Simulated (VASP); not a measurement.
Calculation: PBE GGA, VASP's PBE PAW potentials (set 64) (plane waves; VASP).

The input files of a VASP run:

**POSCAR**
```
MoTe2
1
    1.7600000000    -3.0484090000     0.0000000000
    1.7600000000     3.0484090000     0.0000000000
    0.0000000000     0.0000000000    13.9600000000
Te Mo
4 2
Direct
  0.3327260000   0.6685990000   0.8804880000
  0.6699670000   0.3364990000   0.3750550000
  0.6794430000   0.3420710000   0.1230430000
  0.3235260000   0.6616660000   0.6201130000
  0.3300610000   0.6489270000   0.2541070000
  0.6642770000   0.3422390000   0.7471940000
```

**KPOINTS**
```
Regular mesh
0
gamma
  5 5 1
```

### INCAR
```
SYSTEM = MoTe2
PREC = Accurate; ENCUT = 300; LREAL = F
LASPH = T
EDIFF = 1E-6; NELM = 100; ALGO = Normal
LMAXMIX = 4
ISMEAR = 0; SIGMA = 0.02
GGA = PE
ISIF = 2
LWAVE = F; LCHARG = F
```

POTCAR, in this order: Te Mo_sv (PBE.64 set). Program: vasp_std.

**Question.** What will the output report for the number of irreducible k-points (NKPTS), largest plane-wave count, number of space-group operations, FFT grid (NGX, NGY, NGZ)?

**Answer.** 
- number of irreducible k-points (NKPTS) = 13
- largest plane-wave count = 1793
- number of space-group operations = 1
- FFT grid (NGX, NGY, NGZ) = 20 × 20 × 80

The structure is a typed MoTe2 crystal. The cell was not relaxed at this level, atoms are displaced from their ideal sites.
